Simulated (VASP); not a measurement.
Method: r2SCAN+rVV10, VASP's PBE PAW potentials (set 64) (plane waves; VASP).

A VASP calculation is set up with these files.

### INCAR
```
LMIXTAU=T
ISIF=3
LCHARG=F
EDIFF=1E-6   ! SCF stop (eV)
CPARAM=0.0093
IBRION=2   ! conjugate gradients
ENCUT=400   ! plane-wave cut-off (eV)
NSW=60   ! most ionic steps
BPARAM=11.95
SIGMA=0.1   ! width (eV)
ALGO=Normal   ! blocked Davidson
LWAVE=F
ISMEAR=1   ! Methfessel-Paxton
LREAL=F   ! projection in real space or not
METAGGA=R2SCAN
SYSTEM=Hf
PREC=Accurate
NELM=100   ! most electronic steps
LMAXMIX=6   ! l cut-off of mixed one-centre charges
LUSE_VDW=T
LASPH=T
EDIFFG=-0.01   ! ionic stop
```

File KPOINTS:
```
Automatic mesh
0
Gamma
13 13 13
0 0 0
```

File POSCAR:
```
Hf
1
   -1.7629245324     1.7629245324     1.7629245324
    1.7629245324    -1.7629245324     1.7629245324
    1.7629245324     1.7629245324    -1.7629245324
Hf
1
Direct
  0.0000000000   0.0000000000   0.0000000000
```

POTCAR, in this order: Hf_pv (PBE.64 set). Program: vasp_std.

Output of the run:

OSZICAR:
```
       N       E                     dE             d eps       ncg     rms          rms(c)
DAV:   1    -0.329797622140E+02   -0.32980E+02   -0.54159E+03  1528   0.868E+02
DAV:   2    -0.474071249601E+02   -0.14427E+02   -0.14019E+02  2334   0.120E+02
DAV:   3    -0.476135934887E+02   -0.20647E+00   -0.20437E+00  1721   0.112E+01
DAV:   4    -0.476147623071E+02   -0.11688E-02   -0.11686E-02  1903   0.919E-01
DAV:   5    -0.476147690813E+02   -0.67742E-05   -0.67739E-05  1849   0.496E-02    0.496E+01
DAV:   6    -0.443561898024E+02    0.32586E+01   -0.73824E-01  1563   0.856E+00    0.261E+01
DAV:   7    -0.450593207903E+02   -0.70313E+00   -0.40423E-01  1521   0.689E+00    0.730E+00
DAV:   8    -0.440325303232E+02    0.10268E+01   -0.42767E-01  1534   0.678E+00    0.504E+00
DAV:   9    -0.447633472340E+02   -0.73082E+00   -0.29594E-01  1525   0.412E+00    0.220E+00
DAV:  10    -0.447506166823E+02    0.12731E-01   -0.11648E-02  1556   0.118E+00    0.494E-01
DAV:  11    -0.447658772467E+02   -0.15261E-01   -0.11127E-02  1519   0.976E-01    0.505E-01
DAV:  12    -0.447649927986E+02    0.88445E-03   -0.49439E-03  1516   0.868E-01    0.631E-01
DAV:  13    -0.447636450072E+02    0.13478E-02   -0.11303E-03  1538   0.345E-01    0.194E-01
DAV:  14    -0.447635361049E+02    0.10890E-03   -0.16666E-04  1569   0.123E-01    0.548E-02
DAV:  15    -0.447635472261E+02   -0.11121E-04   -0.37189E-05  1617   0.626E-02    0.551E-02
DAV:  16    -0.447635574804E+02   -0.10254E-04   -0.82570E-06  1599   0.345E-02    0.966E-02
DAV:  17    -0.447635485523E+02    0.89281E-05   -0.83405E-06  1599   0.315E-02    0.149E-02
DAV:  18    -0.447635523344E+02   -0.37821E-05   -0.39499E-07   771   0.745E-03    0.199E-02
DAV:  19    -0.447635512298E+02    0.11045E-05   -0.29907E-08   765   0.224E-03    0.148E-02
DAV:  20    -0.447635514351E+02   -0.20531E-06   -0.62240E-08   764   0.246E-03
   1 F= -.44763551E+02 E0= -.44763096E+02  d E =-.447636E+02
```

**OUTCAR**
```
------------------------ aborting loop because EDIFF is reached ----------------------------------------
  FORCE on cell =-STRESS in cart. coord.  units (eV):
  Direction    XX          YY          ZZ          XY          YZ          ZX
  --------------------------------------------------------------------------------------
  Total       -0.0059307     -0.0059307     -0.0059307     -0.0000000     -0.0000000     -0.0000000
  in kB       -0.4335662     -0.4335662     -0.4335662     -0.0000000     -0.0000000     -0.0000000
  external PRESSURE =      -0.4335662 kB  Pullay stress =       0.0000000 kB
  volume of cell :       21.92
      direct lattice vectors                 reciprocal lattice vectors
    -1.762924532  1.762924532  1.762924532     0.000000000  0.283619628  0.283619628
     1.762924532 -1.762924532  1.762924532     0.283619628  0.000000000  0.283619628
     1.762924532  1.762924532 -1.762924532     0.283619628  0.283619628  0.000000000
 POSITION                                       TOTAL-FORCE (eV/Angst)
 -----------------------------------------------------------------------------------
      0.00000      0.00000      0.00000         0.000000      0.000000     -0.000000
 -----------------------------------------------------------------------------------
    total drift:                               -0.000000     -0.000000      0.000000
  FREE ENERGIE OF THE ION-ELECTRON SYSTEM (eV)
  ---------------------------------------------------
  free  energy   TOTEN  =       -44.7635514351 eV

  energy  without entropy=      -44.7621856410  energy(sigma->0) =      -44.76309617

 reached required accuracy - stopping structural energy minimisation
```
(Selected blocks of OUTCAR.)

The structure comes from a measured Hf entry (Im-3m) of the Crystallography Open Database, whose conditions weren't checked. This bcc form is hafnium's high-temperature phase (the ground state is hcp), and symmetry holds it in this static calculation. It was relaxed first, which changed the volume by -7 %; as thermal expansion is left out, that isn't a measure of the functional's error. The start is the result of an earlier pass.
